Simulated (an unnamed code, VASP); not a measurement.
# Cross-check of NiTe2 (1T-NiTe2, 1 layer) between VASP and the unnamed code

Wanted: the spread between two codes on one cell, functional and k mesh. The structure shown is the start of the unnamed-code relaxation below; VASP solves that cell, so the two are compared at the walk's first step.

Calculated with the unnamed code; plane waves, with VASP 6.6.1 beside it; PBE and PBE with D3(BJ).

## 1. The starting structure

The cell holds 3 atoms: 2 Te and 1 Ni. Its edges and angles: a = 3.780 Å, b = 3.780 Å, c = 19.504 Å, α = 90.0°, β = 90.0°, γ = 120.0°. Vacuum lies along c.

## 2. The unnamed code: relaxation, PBE

The unnamed code runs on its default PAW (the set named soft_2) files.

The two programs are compared at the cell with which this relaxation starts, whose forces are those of its first step.

input.yaml

```yaml
crystal:
  lattice:
    - [3.78, 0.0, 0.0]
    - [-1.89, 3.2735760263, 0.0]
    - [0.0, 0.0, 19.503961661]
  atoms:
    - { symbol: Te, position: [0.6666666667, 0.3333333333, 0.435808896] }
    - { symbol: Ni, position: [0.0, 0.0, 0.5] }
    - { symbol: Te, position: [0.3333333333, 0.6666666667, 0.564191104] }
kpoints:
  mp_grid: { grid: [6, 6, 1] }
hamiltonian:
  xc: pbe
scf:
  occupations: { method: fermi_dirac, width: 0.05 }
  convergence: { dr2_threshold: 1.0e-08 }
efield:
  axis: 3
  dipole_correction: true
  ramp_position: 0.97
  ramp_width: 0.04
relax:
  f_tol: 0.01
  cell: { fix: [c, alpha, beta] }
output:
  write_potential: true
  write_density: true
  volumetric_format: npy
```

Run with:

```bash
$ dft run input.yaml --threads 4 --pin off --max-ram 8192MiB --backend cpu --events-out ev --progress --plain --runs-dir out
```

Numbers of over 12 decimals in the logs are rounded to 6 here.

Log:

```text
Warning: relax.cell: scf.convergence.dr2_threshold = 1e-8 eV is looser than the 3e-10 eV advised for a relaxation that steers and ends on the stress (1e-10 eV for each atom of the cell: 3). What an SCF threshold leaves in a stress goes as its square root, and in the free energy as the threshold itself, and one threshold admits the most on a small cell: [figures from the program's tests cut] Set scf.convergence.dr2_threshold to 3e-10 eV or tighter. The threshold is an SCF's pass mark: one that does not reach it within its budget of iterations ends unconverged, or closes short of it on a stop that the run arms, and scf.convergence.dr2_threshold's page says what that costs each kind of run
Engine: dft, aarch64-unknown-linux-gnu
Pseudopotentials: kind: paw
Pseudopotential: Te, paw, valence charge 16, recommended cutoff 420 eV (normal), Te.paw
Pseudopotential: Ni, paw, valence charge 18, recommended cutoff 420 eV (normal), Ni.paw
Functional definition: PBE
  parameter kappa = 0.804
  parameter beta = 0.066725
  exchange = pbe_x(kappa = kappa, mu = beta*pi^2/3)
  correlation = pbe_c(beta = beta)
Crystal: 3 atoms, lattice volume = 241.344 Å³
Basis set: ecut = 420 eV, 4745 PW (Γ), exchange–correlation on 54×54×270 points (8 copies of the dense FFT grid, shifted against one another)
Bands: 30, of which v1, the nominal top of the filled ones, is band 25 counted from 1 (24 counted from 0)
Symmetry: 6 space group operations
k-points: 7 of 36 (time reversal used)
Non-local potential: Te, projectors of the file, l = 0: 2, l = 1: 2, l = 2: 2, l = 3: 2
Non-local potential: Ni, projectors of the file, l = 0: 3, l = 1: 2, l = 2: 3, l = 3: 1
PAW form: soft (Blöchl's): semilocal exchange-correlation on the pseudo side does not see the compensation charge
PAW one-centre angular grid: Te, 590 points (default); XC on 64 Gauss nodes
PAW one-centre angular grid: Ni, 590 points (default); XC on 64 Gauss nodes
Initial density: superposition of atomic densities (neutral atoms: chi_scale 0, normalization atom), corrected by the library's trained network
Initial wavefunctions: pseudopotential atomic-orbital guess
Functional: x = pbe(κ = 0.804, μ = 0.219515), c = pbe(β = 0.066725)
SCF iter   1: F=—  HF=-19799.934064 eV  |F-HF|=—  |Δ(HF+E_count)|=         —  Δρ=5.75e-3  dr2=7.30e-2  ethr=1.77e-3  p=0.000 e·Å  D=1.45e-4 V/Å  ΔV_dip=-0.00 eV  dr2_dipole=5.27e-7  V_vac-E_F(+/−)=4.20/4.21 eV  ⟨swp⟩=8.0  Hψ=1031  notcnv=0
efield: sawtooth ramp at fractional position 0.9700 (set: `efield.ramp_position`, or a place that a band, a saddle search or an elastic batch's reference lends), width 0.0400; the density the first Hamiltonian is built on has a dipole p = 0.000 e·Å; the dipole correction subtracts the counter field D = 1.45e-4 V/Å, which shifts the + side's vacuum level by -0.00 eV against the − side's; the planar-averaged density in the ramp window peaks in size at 2.3e-5 e/Å³
preconditioner: auto → LDOS  [insulator: Δε(μ)=0.180 eV  Ē_g=7.896 eV  σ=0.050 eV  W_gap=0.61  n_scr=42 (ndim 8)  ℏωp=11.2 eV  f_vac=0.680  D(μ)=1.25/eV (n_scr^D=6)  ε∞_Penn≈3.0  β→1.0]
SCF iter   2: F=—  HF=-19799.940755 eV  |F-HF|=—  |Δ(HF+E_count)|=   6.69e-3  Δρ=9.90e-3  dr2=1.80e-1  ethr=1.46e-4  p=-0.000 e·Å  D=-1.06e-4 V/Å  ΔV_dip=0.00 eV  dr2_dipole=4.44e-7  V_vac-E_F(+/−)=4.34/4.34 eV  ⟨swp⟩=3.1  Hψ=417  notcnv=0
SCF iter   3: F=—  HF=-19799.929340 eV  |F-HF|=—  |Δ(HF+E_count)|=   1.14e-2  Δρ=2.80e-3  dr2=1.14e-2  ethr=1.46e-4  p=-0.000 e·Å  D=-2.34e-5 V/Å  ΔV_dip=0.00 eV  dr2_dipole=1.31e-8  V_vac-E_F(+/−)=4.25/4.25 eV  ⟨swp⟩=2.4  Hψ=300  notcnv=0
SCF iter   4: F=—  HF=-19799.927961 eV  |F-HF|=—  |Δ(HF+E_count)|=   1.38e-3  Δρ=3.13e-4  dr2=2.05e-4  ethr=2.28e-5  p=0.000 e·Å  D=2.09e-6 V/Å  ΔV_dip=-0.00 eV  dr2_dipole=2.20e-10  V_vac-E_F(+/−)=4.25/4.25 eV  ⟨swp⟩=2.0  Hψ=313  notcnv=0
SCF iter   5: F=—  HF=-19799.927928 eV  |F-HF|=—  |Δ(HF+E_count)|=   3.21e-5  Δρ=1.42e-4  dr2=3.78e-5  ethr=4.09e-7  p=0.000 e·Å  D=8.04e-6 V/Å  ΔV_dip=-0.00 eV  dr2_dipole=2.50e-11  V_vac-E_F(+/−)=4.25/4.25 eV  ⟨swp⟩=2.0  Hψ=335  notcnv=0
SCF iter   6: F=—  HF=-19799.927916 eV  |F-HF|=—  |Δ(HF+E_count)|=   1.22e-5  Δρ=2.82e-5  dr2=1.05e-6  ethr=7.56e-8  p=0.000 e·Å  D=1.05e-5 V/Å  ΔV_dip=-0.00 eV  dr2_dipole=4.98e-11  V_vac-E_F(+/−)=4.25/4.25 eV  ⟨swp⟩=3.0  Hψ=410  notcnv=0
SCF iter   7: F=—  HF=-19799.927943 eV  |F-HF|=—  |Δ(HF+E_count)|=   2.73e-5  Δρ=1.22e-5  dr2=4.73e-7  ethr=2.10e-9  p=0.000 e·Å  D=9.09e-6 V/Å  ΔV_dip=-0.00 eV  dr2_dipole=1.02e-12  V_vac-E_F(+/−)=4.25/4.25 eV  ⟨swp⟩=2.1  Hψ=275  notcnv=0
[...]
Initial wavefunctions: pseudopotential atomic-orbital guess (no wavefunctions were taken with the density)
iter 1 solved again at ethr=1.91e-6 eV; its pass at ethr=3.10e-3 eV (dr2=9.55e-4 eV) is discarded
SCF iter   1: F=—  HF=-19800.045126 eV  |F-HF|=—  |Δ(HF+E_count)|=         —  Δρ=1.37e-4  dr2=1.68e-6  ethr=1.91e-6  p=0.000 e·Å  D=3.26e-6 V/Å  ΔV_dip=-0.00 eV  dr2_dipole=1.44e-11  V_vac-E_F(+/−)=4.35/4.35 eV  ⟨swp⟩=3.0  Hψ=1498  notcnv=0
efield: sawtooth ramp at fractional position 0.9700 (set: `efield.ramp_position`, or a place that a band, a saddle search or an elastic batch's reference lends), width 0.0400; the density the first Hamiltonian is built on has a dipole p = 0.000 e·Å; the dipole correction subtracts the counter field D = 3.26e-6 V/Å, which shifts the + side's vacuum level by -0.00 eV against the − side's; the planar-averaged density in the ramp window peaks in size at 3.1e-6 e/Å³
eigensolver tolerance schedule: the retry pair's looser diagonalisation over-reported the residual by 567.65 of it (diagonalisation noise at 0.54 of the residual, at the tolerance the schedule requests for it); recorded, not acted on — ethr = c·dr2/N_el stays at c = 1.0e-1
preconditioner: auto → LDOS  [insulator: Δε(μ)=0.555 eV  Ē_g=7.609 eV  σ=0.050 eV  W_gap=0.88  n_scr=42 (ndim 8)  ℏωp=11.2 eV  f_vac=0.669  D(μ)=2.01/eV (n_scr^D=6)  ε∞_Penn≈3.1  β→1.0]
SCF iter   2: F=—  HF=-19800.049029 eV  |F-HF|=—  |Δ(HF+E_count)|=   3.90e-3  Δρ=6.90e-6  dr2=1.11e-6  ethr=3.36e-9  p=0.000 e·Å  D=3.17e-6 V/Å  ΔV_dip=-0.00 eV  dr2_dipole=1.27e-11  V_vac-E_F(+/−)=4.36/4.36 eV  ⟨swp⟩=3.9  Hψ=513  notcnv=0
SCF iter   3: F=—  HF=-19800.048987 eV  |F-HF|=—  |Δ(HF+E_count)|=   4.16e-5  Δρ=9.24e-6  dr2=1.72e-7  ethr=2.21e-9  p=0.000 e·Å  D=3.15e-6 V/Å  ΔV_dip=-0.00 eV  dr2_dipole=1.39e-12  V_vac-E_F(+/−)=4.35/4.35 eV  ⟨swp⟩=2.3  Hψ=279  notcnv=0
SCF iter   4: F=—  HF=-19800.049026 eV  |F-HF|=—  |Δ(HF+E_count)|=   3.91e-5  Δρ=9.81e-6  dr2=1.70e-7  ethr=3.45e-10  p=0.000 e·Å  D=3.17e-6 V/Å  ΔV_dip=-0.00 eV  dr2_dipole=4.44e-14  V_vac-E_F(+/−)=4.35/4.35 eV  ⟨swp⟩=2.3  Hψ=384  notcnv=0
SCF iter   5: F=-19800.049029 eV  HF=-19800.049028 eV  |F-HF|=1.06e-6  |Δ(HF+E_count)|=   1.69e-6  Δρ=6.88e-7  dr2=4.41e-10  ethr=2.00e-11  p=0.000 e·Å  D=3.19e-6 V/Å  ΔV_dip=-0.00 eV  dr2_dipole=5.21e-15  V_vac-E_F(+/−)=4.35/4.35 eV  ⟨swp⟩=11.3  Hψ=1776  notcnv=0
SCF 6 converged in 5 iterations: F = -19800.049029 eV  dr2 = 4.41e-10
relax step   6: F+E_penalty+E_count = -19800.04902889 eV  Δ(F+E_penalty+E_count) = -1.272e-4 eV  max|allowed force component| = 3.899e-4 eV/Å  Δτ_max = 0.0000 Å  P = -0.005 GPa  Ω = 243.946 Å³  fix = [c, alpha, beta]  reactions: c -0.001 GPa  stress off target by 7.17e-3 GPa on what of the cell is left free  SCF on the basis re-selected at this cell (its energy is not comparable with the rows above)  (5 SCF iters)
basis re-selected at this cell: Δ(F+E_penalty+E_count) = -1.272e-4 eV, ΔP = -0.001 GPa vs the last step (what re-selecting the basis moved, of the pressure what is left beyond the Pulay correction that the steps carried, after the strain that the cell walked since its last selection, with what the two solves' SCF thresholds leave and, on support functions, any second-order correction that the steps lacked; it is no m [...]
WARN: The output density's exchange-correlation potential varies sharply where the density is thin. Do not read a vacuum level from v_tot or v_xc, or from such a field of the output density. On a cell that repeats whose density bears no net charge and no dipole along the vacuum's axis use v_es (v_loc + v_h of the components); under efield.dipole_correction with no amplitude use v_es + v_field, which holds any externa [...]
SCF converged after 5 iterations
Free energy (F): -19800.049029 eV
Harris-Foulkes:  -19800.049028 eV  (|F-HF|=1.06e-6)
Internal energy: -19800.029834 eV  (E = F + TS)
E sigma→0 (E₀):  -19800.039432 eV
Entropy (-TS):   -0.019194 eV (-6.398 meV/atom)
Fermi energy:    0.368363 eV
Dipole field:    D = 0.000003 V/Å  (p = 0.000004 e·Å, saw-weighted, corrected)
Work function:   Φ+ = 4.3529 eV   Φ− = 4.3529 eV
Levels:          The Fermi level and band energies are counted from a zero that moves with the ramp; work functions are not
--- Per-component energies (eV) ---
  E_band       = -1421.670500
  E_kinetic    = 644.259971
  E_local      = -43281.184028  (includes V_loc(G=0)·N_el)
  E_nonlocal   = 15.695170
  E_hartree    = 21402.254987
  E_xc         = -332.947526
  E_vxc        = -317.030205  (∫ρ·V_xc dr)
  E_paw        = -10955.941918  (= ΣΔE_a)
  E_vpaw       = -1287.922784  (= ΣTr[D̂ρ^β])
  E_aug_tail   = 0.000120  (compensation charges beyond the density's cutoff)
  E_efield     = 0.000000  (sawtooth field / dipole correction)
  E_vefield    = -0.000030  (∫n·V_field dr)
  E_ewald      = 12707.833389
  E_smearing   = -0.019194  (= −TS)
  E_closure    = -0.000000  (closes the sum)
  Σ components = -19800.049029   (vs F -19800.049029, Δ=0.00e0)
--- Forces (eV/Å), atoms counted from 1 ---
  atom   1  Te     0.00000000    -0.00000000     0.00038978
  atom   2  Ni     0.00000000     0.00000000     0.00000008
  atom   3  Te     0.00000000     0.00000000    -0.00038993
  max |Σ_I F_I| component: 7.55e-8 eV/Å
--- Stress (GPa, compression-positive) ---
       -0.007172       0.000000       0.000000
        0.000000      -0.007172      -0.000000
       -0.000000      -0.000000      -0.000514
  P = ⅓ Tr σ = -0.0050 GPa (-0.050 kbar)
--- Band table (eV; the first three rows and the last of 7) ---
  k-point 0: bands = [... 21 lower, -1.5492, -0.5123, 0.5759, 0.5759, 1.7363, 1.7363, 3.9778, 4.2981, ... 1 higher]
  k-point 1: bands = [... 21 lower, -1.7696, -0.8117, -0.1354, -0.0869, 0.5441, 1.6987, 4.3878, 4.6409, ... 1 higher]
  k-point 2: bands = [... 21 lower, -2.0163, -1.6805, -1.1557, -1.0455, 0.7526, 1.5566, 3.6912, 4.9818, ... 1 higher]
  k-point 6: bands = [... 21 lower, -2.6534, -2.0494, -1.5115, -1.5115, 0.5319, 0.5319, 4.6681, 6.5882, ... 1 higher]
--- Relaxed structure (5 steps of the walk, 5 accepted, 1 SCFs on fresh bases) ---
  F+E_penalty+E_count = -19800.04902889 eV   max|allowed force component| = 3.899e-4 eV/Å   (the final SCF, on the basis selected at the relaxed cell)
  cell:  # Å, volume = 243.9455 Å³
    - [3.800316, 0, 0]
    - [-1.900158, 3.291170, 0]
    - [0, 0, 19.503961661]
  atoms:
    - { symbol: Te, position: [0.666667, 0.333333, 0.430602] }
    - { symbol: Ni, position: [0, 0, 0.500000] }
    - { symbol: Te, position: [0.333333, 0.666667, 0.569398] }
```

Elapsed: 6.4 s, on 4 threads of Arm Neoverse V2, shared host; peak memory 0.54 GiB.

In the SCF lines HF is the Harris–Foulkes energy and dr2 the Hartree energy of the density residual, in eV; the loop may stop once dr2 is under the threshold and the program's other checks hold. Hψ counts applications of the Hamiltonian.

## 3. VASP: single point, PBE, start cell

The same cell, functional, mesh and smearing now go to VASP, with its own data sets.

Lines of VASP's logs that name or quote its potential files are left out.

INCAR

```
SYSTEM = NiTe2
PREC = Accurate
ENCUT = 520
EDIFF = 1E-06
NELM = 120
ISMEAR = -1
SIGMA = 0.05
LREAL = .FALSE.
ALGO = Normal
GGA = PE
NBANDS = 17
LASPH = .TRUE.
LORBIT = 11
LWAVE = .FALSE.
LCHARG = .FALSE.
ISIF = 2
LDIPOL = .TRUE.
IDIPOL = 3
DIPOL = 0.5 0.5 0.5
LVHAR = .TRUE.
GGA_COMPAT = .FALSE.
NELMDL = -8
KPAR = 2
```

POSCAR

```
NiTe2
1.0
    3.7800000000      0.0000000000      0.0000000000
   -1.8900000000      3.2735760000      0.0000000000
    0.0000000000      0.0000000000     19.5039620000
Te Ni
2 1
Direct
    0.6666666667      0.3333333333      0.4358088885
    0.3333333333      0.6666666667      0.5641911115
    0.0000000000      0.0000000000      0.5000000000
```

KPOINTS

```
Automatic mesh
0
Gamma
6 6 1
0 0 0
```

Potentials, in the order of the species: Te and Ni (PBE family, release 64).

Run with:

```bash
$ mpirun -np 2 vasp_std
```

Log:

```text
[banner, memory and clock lines left out]
running    2 mpi-ranks, on    1 nodes
 distrk:  each k-point on    1 cores,    2 groups
 distr:  one band on    1 cores,    1 groups

 POSCAR found type information on POSCAR TeNi
 POSCAR found :  2 types and       3 ions
 LDA part: xc-table for (Slater+PW92), standard interpolation
 POSCAR, INCAR and KPOINTS ok, starting setup
 FFT: planning ... GRIDC
 FFT: planning ... GRID_SOFT
 FFT: planning ... GRID
 WAVECAR not read
 entering main loop
       N       E                     dE             d eps       ncg     rms          rms(c)
DAV:   1     0.131035718014E+03    0.13104E+03   -0.74525E+03   238   0.961E+02
DAV:   2    -0.198245473660E+01   -0.13302E+03   -0.12886E+03   292   0.209E+02
DAV:   3    -0.128547478378E+02   -0.10872E+02   -0.10713E+02   288   0.645E+01
DAV:   4    -0.132542564522E+02   -0.39951E+00   -0.39936E+00   368   0.123E+01
DAV:   5    -0.132603357233E+02   -0.60793E-02   -0.60789E-02   362   0.134E+00
DAV:   6    -0.132605010012E+02   -0.16528E-03   -0.16528E-03   354   0.146E-01
DAV:   7    -0.132605063587E+02   -0.53575E-05   -0.53575E-05   371   0.250E-02
DAV:   8    -0.132605065402E+02   -0.18154E-06   -0.18143E-06   321   0.359E-03    0.146E+01
DAV:   9    -0.176813474451E+02   -0.44208E+01   -0.50961E+01   247   0.124E+02    0.237E+01
DAV:  10    -0.126343736937E+02    0.50470E+01   -0.78401E+00   297   0.628E+01    0.843E+00
DAV:  11    -0.125403762231E+02    0.93997E-01   -0.79608E+00   325   0.534E+01    0.801E+00
DAV:  12    -0.120570887385E+02    0.48329E+00   -0.19539E+00   259   0.233E+01    0.178E+00
DAV:  13    -0.120595037661E+02   -0.24150E-02   -0.15815E-01   332   0.489E+00    0.162E+00
DAV:  14    -0.120542413040E+02    0.52625E-02   -0.22333E-02   302   0.244E+00    0.748E-01
[...]
DAV:  19    -0.120536526616E+02   -0.38145E-04   -0.24622E-05   269   0.408E-02    0.283E-02
DAV:  20    -0.120536945398E+02   -0.41878E-04   -0.65266E-06   290   0.196E-02    0.151E-02
DAV:  21    -0.120537159153E+02   -0.21376E-04   -0.29118E-06   229   0.682E-03    0.104E-02
DAV:  22    -0.120537246023E+02   -0.86870E-05   -0.16250E-06   204   0.468E-03    0.476E-03
DAV:  23    -0.120537264749E+02   -0.18726E-05   -0.50445E-07   231   0.106E-02    0.950E-04
DAV:  24    -0.120537277675E+02   -0.12926E-05   -0.27145E-07   235   0.301E-03    0.853E-04
DAV:  25    -0.120537291229E+02   -0.13554E-05   -0.59737E-08   231   0.147E-03    0.853E-04
DAV:  26    -0.120537298747E+02   -0.75173E-06   -0.37571E-08   238   0.201E-03
   1 F= -.12053730E+02 E0= -.12045732E+02  d E =-.159955E-01
```

Hardware: 2 MPI ranks of Intel Xeon Platinum 8488C (Sapphire Rapids), shared host.

From OUTCAR (step 3):

```text
ion  position               nearest neighbor table
   1  0.667  0.333  0.436-   3 2.52   3 2.52   3 2.52   2 3.32   2 3.32   2 3.32
   2  0.333  0.667  0.564-   3 2.52   3 2.52   3 2.52   1 3.32   1 3.32   1 3.32
   3  0.000  0.000  0.500-   2 2.52   1 2.52   2 2.52   1 2.52   1 2.52   2 2.52

  LATTYP: Found a hexagonal cell.
 ALAT       =     3.7800000000
 C/A-ratio  =     5.1597783069

 Subroutine GETGRP returns: Found 12 space group operations
 (whereof 12 operations were pure point group operations)

The static configuration has the point symmetry D_3d.

 Found      7 irreducible k-points:

   k-points           NKPTS =      7   k-points in BZ     NKDIM =      7   number of bands    NBANDS=     17

   dimension x,y,z NGX =    28 NGY =   28 NGZ =  150
   dimension x,y,z NGXF=    56 NGYF=   56 NGZF=  300

   ENCUT  =  520.0 eV  38.22 Ry    6.18 a.u.   7.03  7.03 36.26*2*pi/ulx,y,z

   NELECT =      22.0000    total number of electrons

 k-points in reciprocal lattice and weights: Automatic mesh
   0.00000000  0.00000000  0.00000000       0.028
   0.16666667 -0.00000000  0.00000000       0.167
   0.33333333  0.00000000  0.00000000       0.167
   0.50000000  0.00000000  0.00000000       0.083
   0.16666667  0.16666667  0.00000000       0.167
   0.33333333  0.16666667  0.00000000       0.333
   0.33333333  0.33333333  0.00000000       0.056

 dipolmoment           0.000000      0.000000     -0.000000 electrons x Angstroem

 average (electrostatic) potential at core
       1 -95.8230       2 -95.8230       3 -93.0586

 E-fermi :  -0.6516

 k-point     1 :       0.0000    0.0000    0.0000
  band No.  band energies     occupation
    ...
      7      -3.5392      2.00000
      8      -2.6712      2.00000
      9      -1.3844      2.00000
     10      -0.6489      0.97263
     11      -0.6489      0.97263
     12       0.6068      0.00000
     13       0.6068      0.00000
     14       2.8939      0.00000
     15       2.9228      0.00000
     16       3.6978      0.00000
    ...

 k-point     2 :       0.1667   -0.0000    0.0000
  band No.  band energies     occupation
    ...
      7      -3.6607      2.00000
      8      -2.9415      2.00000
      9      -2.1132      2.00000
     10      -1.4317      2.00000
     11      -0.9510      1.99499
     12      -0.5273      0.15372
     13       0.6988      0.00000
     14       3.2390      0.00000
     15       3.4073      0.00000
     16       3.8010      0.00000
    ...

 k-point     3 :       0.3333    0.0000    0.0000
  band No.  band energies     occupation
    ...
      7      -3.8138      2.00000
      8      -3.3307      2.00000
      9      -2.9297      2.00000
     10      -2.6030      2.00000
     11      -2.0373      2.00000
     12      -0.2070      0.00027
     13       0.6333      0.00000
     14       2.5246      0.00000
     15       3.7981      0.00000
     16       4.4648      0.00000
    ...

  Total        2.5959895      2.5959894      2.6902549      0.0000000     -0.0000000      0.0000000
  in kB       17.2336170     17.2336168     17.8594032      0.0000000     -0.0000000      0.0000000
  external PRESSURE =      17.4422123 kB  Pullay stress =       0.0000000 kB

  energy-cutoff  :      520.00
  volume of cell :      241.34
      direct lattice vectors                 reciprocal lattice vectors
     3.780000000  0.000000000  0.000000000     0.264550265  0.152738168  0.000000000
    -1.890000000  3.273576000  0.000000000     0.000000000  0.305476335  0.000000000
     0.000000000  0.000000000 19.503962000     0.000000000  0.000000000  0.051271634

 POSITION                                       TOTAL-FORCE (eV/Angst)
 -----------------------------------------------------------------------------------
      1.89000      1.09119      8.50000        -0.000000      0.000000     -1.073073
     -0.00000      2.18238     11.00396         0.000000     -0.000000      1.073073
      0.00000      0.00000      9.75198         0.000000      0.000000     -0.000000
 -----------------------------------------------------------------------------------
    total drift:                               -0.000000      0.000000     -0.000000

  FREE ENERGIE OF THE ION-ELECTRON SYSTEM (eV)
  ---------------------------------------------------
  free  energy   TOTEN  =       -12.0537298747 eV

  energy  without entropy=      -12.0377343496  energy(sigma->0) =      -12.04573211

 vacuum level on the upper side and lower side of the slab         3.607         3.607

 total charge
# of ion       s       p       d       tot
------------------------------------------
    1        1.393   1.922   0.061   3.375
    2        1.393   1.922   0.061   3.375
    3        0.470   0.605   8.398   9.473
--------------------------------------------------
tot          3.256   4.448   8.519  16.224

[... 3 further parts left out ...]
```

This run has no spin polarisation, so a moment on Ni, if there is one, isn't seen.

## 4. Differences

Known differences besides the potentials themselves: the data sets hold 50 valence electrons in the unnamed code (on its default PAW (the set named soft_2) files) and 22 in VASP; the cutoff is 420 eV in the unnamed code and 520 eV in VASP. Total energies have different zeros and are not compared.

Forces (eV/Å; atoms numbered as in POSCAR):

| atom | unnamed code x, y, z | VASP x, y, z |
| --- | --- | --- |
| Te1 | 0.000, 0.000, -1.081 | 0.000, 0.000, -1.073 |
| Te2 | 0.000, 0.000, 1.081 | 0.000, 0.000, 1.073 |
| Ni3 | 0.000, 0.000, 0.000 | 0.000, 0.000, 0.000 |

The forces differ by 3.9 meV/Å r.m.s., which is 0.8 % of the r.m.s. force of 0.506 eV/Å (both taken over all components). Where the cell holds vacuum, a pressure given here is an average over it and none of the material.

[end of part 1 of 2]

[Lines on the potential files, build, host, timing and source positions are cut from VASP's logs without a mark.]

[Logs are printed without paths, hosts, clocks, repeated set-up lines and the standing remarks that a program may print on its own settings, such as how far it seeks lower states.]

[Hosts, paths, dates, database ids (printed as entryN), source tags and the programs' standing remarks are cut or masked in the printed files.]

[VASP runs that did not converge can be left out without a line of their own.]
